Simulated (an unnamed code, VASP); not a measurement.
**Cross-check of ZrSnSe3S (1T-ZrSSe under 1T-SnSe2, AC) between VASP and the unnamed code**

One calculation is typed for both programs; each brings its own data sets. How far apart do they land? Of the first pair: The structure shown is the start of the unnamed-code relaxation below; VASP solves that cell, so the two are compared at the walk's first step.

Method: plane waves, with VASP 6.6.1 beside it; PBE with D3(BJ), in the unnamed code.

## (1) Starting point

The cell holds 6 atoms: 3 Se, 1 Zr, 1 S and 1 Sn. Its edges and angles: a = 3.805 Å, b = 3.805 Å, c = 47.963 Å, α = 90.0°, β = 90.0°, γ = 120.0°. Vacuum lies along c.

## (2) the unnamed code: relaxation, PBE with D3(BJ)

The unnamed code runs on its default PAW (the set named soft_2) files.

The two programs are compared at the cell with which this relaxation starts, whose forces are those of its first step.

Contents of input.yaml:

```yaml
crystal:
  lattice:
    - [3.805, 0.0, 0.0]
    - [-1.9025, 3.2952266614, 0.0]
    - [0.0, 0.0, 47.9627468245]
  atoms:
    - { symbol: Se, position: [0.6666666667, 0.3333333333, 0.4117779174] }
    - { symbol: Zr, position: [0.0, 0.0, 0.4487791494] }
    - { symbol: S, position: [0.3333333333, 0.6666666667, 0.4806283899] }
    - { symbol: Se, position: [0.3333333333, 0.6666666667, 0.54421941] }
    - { symbol: Sn, position: [0.6666666667, 0.3333333333, 0.5662207463] }
    - { symbol: Se, position: [0.0, 0.0, 0.5882220826] }
  periodic: [true, true, false]
kpoints:
  mp_grid: { grid: [12, 12, 1] }
hamiltonian:
  xc: pbe
  dispersion: d3bj
scf:
  occupations: { method: fermi_dirac, width: 0.05 }
  convergence: { dr2_threshold: 1.0e-09 }
relax:
  f_tol: 0.004
  max_steps: 90
  cell: {}
output:
  write_potential: true
  write_density: true
  volumetric_format: npy
```

On the command line:

```console
dft run input.yaml --threads 2 --pin off --max-ram 4096MiB --backend cpu --events-out ev --progress --plain --runs-dir out
```

Numbers of over 12 decimals in the logs are rounded to 6 here.

Log:

```text
Warning: relax.cell: scf.convergence.dr2_threshold = 1e-9 eV is looser than the 1.76018624029e-10 eV advised for a relaxation that steers and ends on the stress (1e-10 eV for each atom of the cell: 6, times the square of relax.cell.stress_2d_tol = 0.05 N/m over 18.5 Å (the atoms' height at the walk's start and 5 Å past either face), 2.708e-2 GPa, over a crystal's default 0.05). What an SCF threshold leaves in a stress goes as its square root, and in the free energy as the threshold itself, and one threshold admits the most on a small cell: [figures from the program's tests cut] Set scf.convergence.dr2_threshold to 1.76018624029e-10 eV or tighter. [rest of the remark cut]
Engine: dft, x86_64-unknown-linux-gnu
Pseudopotentials: kind: paw
Pseudopotential: Se, paw, valence charge 16, recommended cutoff 420 eV (normal), Se.paw
Pseudopotential: Zr, paw, valence charge 12, recommended cutoff 420 eV (normal), Zr.paw
Pseudopotential: S, paw, valence charge 6, recommended cutoff 420 eV (normal), S.paw
Pseudopotential: Sn, paw, valence charge 14, recommended cutoff 420 eV (normal), Sn.paw
Functional definition: PBE
  parameter kappa = 0.804
  parameter beta = 0.066725
  exchange = pbe_x(kappa = kappa, mu = beta*pi^2/3)
  correlation = pbe_c(beta = beta)
Crystal: 6 atoms, lattice volume = 601.373 Å³
Basis set: ecut = 420 eV, 11777 PW (Γ), exchange–correlation on 54×54×648 points (8 copies of the dense FFT grid, shifted against one another)
Bands: 48, of which v1, the nominal top of the filled ones, is band 40 counted from 1 (39 counted from 0)
Symmetry: 6 space group operations
Space group: P3m1 (ITA 156), of the structure as read, at distance tolerance 8.4e-5 Å
k-points: 19 of 144 (time reversal used)
Non-local potential: Se, projectors of the file, l = 0: 2, l = 1: 2, l = 2: 3, l = 3: 1
Non-local potential: Zr, projectors of the file, l = 0: 3, l = 1: 2, l = 2: 2, l = 3: 2
Non-local potential: S, projectors of the file, l = 0: 2, l = 1: 2, l = 2: 2
Non-local potential: Sn, projectors of the file, l = 0: 2, l = 1: 2, l = 2: 2, l = 3: 2
PAW form: soft (Blöchl's): semilocal exchange-correlation on the pseudo side does not see the compensation charge
PAW one-centre angular grid: Se, 590 points (default); XC on 64 Gauss nodes
PAW one-centre angular grid: Zr, 590 points (default); XC on 64 Gauss nodes
PAW one-centre angular grid: S, 110 points (default); XC on 64 Gauss nodes
PAW one-centre angular grid: Sn, 590 points (default); XC on 64 Gauss nodes
Initial density: superposition of atomic densities (neutral atoms: chi_scale 0, normalization atom), corrected by the library's trained network
Initial wavefunctions: pseudopotential atomic-orbital guess
Functional: x = pbe(κ = 0.804, μ = 0.219515), c = pbe(β = 0.066725)
SCF iter   1: F=—  HF=-27520.706978 eV  |F-HF|=—  |Δ(HF+E_count)|=         —  Δρ=1.53e-3  dr2=5.17e-2  ethr=1.77e-3  ⟨swp⟩=16.2  Hψ=5666  notcnv=0  defer=2
preconditioner: auto → Resta (q_TF=auto, 1.949 Å⁻¹)  ε∞=2.0  [insulator: Δε(μ)=0.439 eV  Ē_g=8.738 eV  σ=0.050 eV  W_gap=0.97  n_scr=70 (ndim 8)  ℏωp=8.6 eV  f_vac=0.747  D(μ)=0.02/eV (n_scr^D=0)  ε∞_Penn≈2.0  vacuum switching on, ρ_ref=5.5e-3 e/Å³]
SCF iter   2: F=—  HF=-27520.703946 eV  |F-HF|=—  |Δ(HF+E_count)|=   3.03e-3  Δρ=1.02e-3  dr2=3.70e-2  ethr=6.46e-5  ⟨swp⟩=3.8  Hψ=2354  notcnv=0  defer=26
SCF iter   3: F=—  HF=-27520.700128 eV  |F-HF|=—  |Δ(HF+E_count)|=   3.82e-3  Δρ=5.06e-4  dr2=4.55e-3  ethr=4.62e-5  ⟨swp⟩=3.2  Hψ=1571  notcnv=0  defer=26
SCF iter   4: F=—  HF=-27520.700082 eV  |F-HF|=—  |Δ(HF+E_count)|=   4.62e-5  Δρ=2.62e-4  dr2=1.62e-3  ethr=5.69e-6  ⟨swp⟩=3.0  Hψ=1409  notcnv=0  defer=26
SCF iter   5: F=—  HF=-27520.700158 eV  |F-HF|=—  |Δ(HF+E_count)|=   7.65e-5  Δρ=1.53e-4  dr2=4.78e-4  ethr=2.03e-6  ⟨swp⟩=2.8  Hψ=1283  notcnv=0  defer=26
SCF iter   6: F=—  HF=-27520.700223 eV  |F-HF|=—  |Δ(HF+E_count)|=   6.44e-5  Δρ=8.36e-5  dr2=6.92e-5  ethr=5.98e-7  ⟨swp⟩=2.3  Hψ=1223  notcnv=0  defer=27
SCF iter   7: F=—  HF=-27520.700231 eV  |F-HF|=—  |Δ(HF+E_count)|=   7.87e-6  Δρ=3.31e-5  dr2=5.45e-6  ethr=8.65e-8  ⟨swp⟩=3.0  Hψ=1365  notcnv=0  defer=27
SCF iter   8: F=—  HF=-27520.700388 eV  |F-HF|=—  |Δ(HF+E_count)|=   1.57e-4  Δρ=1.15e-5  dr2=5.81e-7  ethr=6.82e-9  ⟨swp⟩=3.1  Hψ=1758  notcnv=0  defer=27
[...]
Crystal: 6 atoms, lattice volume = 586.578 Å³
iter 1 solved again at ethr=1.29e-7 eV; its pass at ethr=3.10e-3 eV (dr2=1.04e-4 eV) is discarded
SCF iter   1: F=—  HF=-27524.417680 eV  |F-HF|=—  |Δ(HF+E_count)|=         —  Δρ=1.13e-4  dr2=1.01e-4  ethr=1.29e-7  ⟨swp⟩=3.4  Hψ=4738  notcnv=0
preconditioner: auto → Resta (q_TF=auto, 1.957 Å⁻¹)  ε∞=2.1  [insulator: Δε(μ)=0.636 eV  Ē_g=8.367 eV  σ=0.050 eV  W_gap=1.00  n_scr=58 (ndim 8)  ℏωp=8.7 eV  f_vac=0.723  D(μ)=0.00/eV (n_scr^D=0)  ε∞_Penn≈2.1  vacuum switching on, ρ_ref=5.1e-3 e/Å³]
[...]
SCF iter   6: F=—  HF=-27524.417801 eV  |F-HF|=—  |Δ(HF+E_count)|=   7.65e-8  Δρ=1.90e-6  dr2=1.78e-8  ethr=2.24e-10  ⟨swp⟩=3.1  Hψ=1598  notcnv=0
SCF iter   7: F=—  HF=-27524.417801 eV  |F-HF|=—  |Δ(HF+E_count)|=   2.57e-8  Δρ=5.84e-7  dr2=3.93e-9  ethr=2.22e-11  ⟨swp⟩=3.0  Hψ=1750  notcnv=0
SCF iter   8: F=-27524.417801 eV  HF=-27524.417801 eV  |F-HF|=2.69e-9  |Δ(HF+E_count)|=   2.84e-9  Δρ=1.72e-7  dr2=2.62e-10  ethr=1.25e-12  ⟨swp⟩=11.9  Hψ=6572  notcnv=0
SCF 9 converged in 8 iterations: F = -27524.417801 eV  dr2 = 2.62e-10
relax step   9: F+E_penalty+E_count = -27524.41780060 eV  Δ(F+E_penalty+E_count) = -5.419e-5 eV  max|allowed force component| = 1.534e-3 eV/Å  Δτ_max = 0.0044 Å  P = +0.009 N/m  Ω = 586.578 Å³  energy of the carried Pulay correction = +9.626e-4 eV  fix = [c, alpha, beta]  reactions: c +0.000 N/m  (8 SCF iters, accepted)
Initial wavefunctions: pseudopotential atomic-orbital guess (no wavefunctions were taken with the density)
iter 1 solved again at ethr=3.12e-7 eV; its pass at ethr=3.10e-3 eV (dr2=2.49e-4 eV) is discarded
SCF iter   1: F=—  HF=-27524.417068 eV  |F-HF|=—  |Δ(HF+E_count)|=         —  Δρ=1.17e-5  dr2=1.22e-7  ethr=3.12e-7  ⟨swp⟩=6.1  Hψ=8935  notcnv=0
eigensolver tolerance schedule: the retry pair's looser diagonalisation over-reported the residual by 2035.46 of it (diagonalisation noise at 0.26 of the residual, at the tolerance the schedule requests for it); recorded, not acted on — ethr = c·dr2/N_el stays at c = 1.0e-1
preconditioner: auto → Resta (q_TF=auto, 1.957 Å⁻¹)  ε∞=2.1  [insulator: Δε(μ)=0.638 eV  Ē_g=8.367 eV  σ=0.050 eV  W_gap=1.00  n_scr=58 (ndim 8)  ℏωp=8.7 eV  f_vac=0.724  D(μ)=0.00/eV (n_scr^D=0)  ε∞_Penn≈2.1  vacuum switching on, ρ_ref=5.1e-3 e/Å³]
SCF iter   2: F=—  HF=-27524.417205 eV  |F-HF|=—  |Δ(HF+E_count)|=   1.38e-4  Δρ=5.92e-6  dr2=5.22e-8  ethr=1.53e-10  ⟨swp⟩=5.2  Hψ=2877  notcnv=0
SCF iter   3: F=—  HF=-27524.417205 eV  |F-HF|=—  |Δ(HF+E_count)|=   9.29e-8  Δρ=2.52e-6  dr2=1.37e-7  ethr=6.53e-11  ⟨swp⟩=3.6  Hψ=1788  notcnv=0
SCF iter   4: F=—  HF=-27524.417205 eV  |F-HF|=—  |Δ(HF+E_count)|=   5.92e-9  Δρ=1.35e-6  dr2=1.15e-8  ethr=6.53e-11  ⟨swp⟩=2.1  Hψ=1179  notcnv=0
SCF iter   5: F=—  HF=-27524.417205 eV  |F-HF|=—  |Δ(HF+E_count)|=   3.49e-9  Δρ=4.47e-7  dr2=1.08e-9  ethr=1.44e-11  ⟨swp⟩=2.9  Hψ=1311  notcnv=0
SCF iter   6: F=-27524.417205 eV  HF=-27524.417205 eV  |F-HF|=1.12e-9  |Δ(HF+E_count)|=  3.86e-10  Δρ=1.73e-7  dr2=8.91e-10  ethr=1.25e-12  ⟨swp⟩=15.7  Hψ=6651  notcnv=0
SCF 10 converged in 6 iterations: F = -27524.417205 eV  dr2 = 8.91e-10
relax step  10: F+E_penalty+E_count = -27524.41720519 eV  Δ(F+E_penalty+E_count) = +5.954e-4 eV  max|allowed force component| = 1.798e-3 eV/Å  Δτ_max = 0.0000 Å  P = -0.011 N/m  Ω = 586.578 Å³  fix = [c, alpha, beta]  reactions: c -0.000 N/m  stress off target by 1.07e-2 N/m on what of the cell is left free  SCF on the basis re-selected at this cell (its energy is not comparable with the rows above)  (6 SCF iters)
basis re-selected at this cell: Δ(F+E_penalty+E_count) = +5.954e-4 eV, ΔP = -0.020 N/m vs the last step (what re-selecting the basis moved, of the pressure what is left beyond the Pulay correction that the steps carried, after the strain that the cell walked since its last selection, with what the two solves' SCF thresholds leave and, on support functions, any second-order correction that the steps lacked; it is no m [...]
SCF converged after 6 iterations
Free energy (F): -27524.417205 eV
Harris-Foulkes:  -27524.417205 eV  (|F-HF|=1.12e-9)
Internal energy: -27524.417119 eV  (E = F + TS)
E sigma→0 (E₀):  -27524.417162 eV
Entropy (-TS):   -0.000087 eV (-0.014 meV/atom)
Fermi energy:    -5.514164 eV
--- Per-component energies (eV) ---
  E_band       = -2504.483616
  E_kinetic    = 982.662598
  E_local      = -376757.265106  (includes V_loc(G=0)·N_el)
  E_nonlocal   = -1712.115202
  E_hartree    = 187720.279537
  E_xc         = -953.453531
  E_vxc        = -668.537003  (∫ρ·V_xc dr)
  E_paw        = -13428.385327  (= ΣΔE_a)
  E_vpaw       = 210.207845  (= ΣTr[D̂ρ^β])
  E_aug_tail   = -0.001785  (compensation charges beyond the density's cutoff)
  E_ewald      = 176625.617443
  E_disp       = -1.755746  (pairwise vdW)
  E_smearing   = -0.000087  (= −TS)
  E_closure    = -0.000000  (closes the sum)
  Σ components = -27524.417205   (vs F -27524.417205, Δ=0.00e0)
--- Forces (eV/Å), atoms counted from 1 ---
  atom   1  Se     0.00000000     0.00000000     0.00066442
  atom   2  Zr     0.00000000    -0.00000000    -0.00025888
  atom   3  S      0.00000000    -0.00000000     0.00035600
  atom   4  Se     0.00000000    -0.00000000    -0.00179711
  atom   5  Sn     0.00000000    -0.00000000    -0.00027886
  atom   6  Se     0.00000000     0.00000000     0.00131755
  max |Σ_I F_I| component: 3.13e-6 eV/Å
--- 2D stress c σ (N/m, compression-positive) ---
       -0.010744      -0.000000      -0.000000
       -0.000000      -0.010744      -0.000000
       -0.000000      -0.000000      -0.000000
  P = ½ c Tr σ = -0.0107 N/m
--- Band table (eV; the first three rows and the last of 19) ---
  k-point 0: bands = [... 36 lower, -5.9577, -5.9577, -5.8451, -5.8451, -4.5676, -4.5676, -4.1916, -3.5877, ... 4 higher]
  k-point 1: bands = [... 36 lower, -6.3895, -6.2890, -6.0822, -5.8961, -4.4869, -4.3052, -3.8621, -3.4168, ... 4 higher]
  k-point 2: bands = [... 36 lower, -7.0138, -6.4552, -6.3641, -5.9263, -4.5484, -3.8380, -3.6123, -3.2415, ... 4 higher]
  k-point 18: bands = [... 36 lower, -7.7452, -7.6988, -6.9922, -6.8533, -4.2650, -3.9027, -3.3326, -3.0355, ... 4 higher]
  the weakly bound empty levels are not read free of the cell's end (no_gap_told)
--- Relaxed structure (9 steps of the walk, 9 accepted, 1 SCFs on fresh bases) ---
  F+E_penalty+E_count = -27524.41720519 eV   max|allowed force component| = 1.798e-3 eV/Å   (the final SCF, on the basis selected at the relaxed cell)
  cell:  # Å, volume = 586.5785 Å³
    - [3.757904, 0.0, 0]
    - [-1.878952, 3.254441, 0]
    - [0, 0, 47.9627468245]
  atoms:
    - { symbol: Se, position: [0.666667, 0.333333, 0.406180] }
    - { symbol: Zr, position: [-2.3613118366791453e-18, -4.722623673358289e-18, 0.440012] }
    - { symbol: S, position: [0.333333, 0.666667, 0.468563] }
    - { symbol: Se, position: [0.333333, 0.666667, 0.541201] }
    - { symbol: Sn, position: [0.666667, 0.333333, 0.575034] }
    - { symbol: Se, position: [5.557940844447868e-18, 1.1115881688895738e-17, 0.608859] }
```

Run time: 10 min. Hardware: 2 threads of Intel Xeon at 2.50GHz (Skylake/Cascade Lake), shared host; peak memory 1.1 GiB.

In the SCF lines HF is the Harris–Foulkes energy and dr2 the Hartree energy of the density residual, in eV; the loop may stop once dr2 is under the threshold and the program's other checks hold. Hψ counts applications of the Hamiltonian.

(Part 1 of 2 ends here.)

[Lines on the potential files, build, host, timing and source positions are cut from VASP's logs without a mark.]

[Logs are printed without paths, hosts, clocks, repeated set-up lines and the standing remarks that a program may print on its own settings, such as how far it seeks lower states.]

[Hosts, paths, dates, database ids (printed as entryN), source tags and the programs' standing remarks are cut or masked in the printed files.]

[VASP runs that did not converge can be left out without a line of their own.]
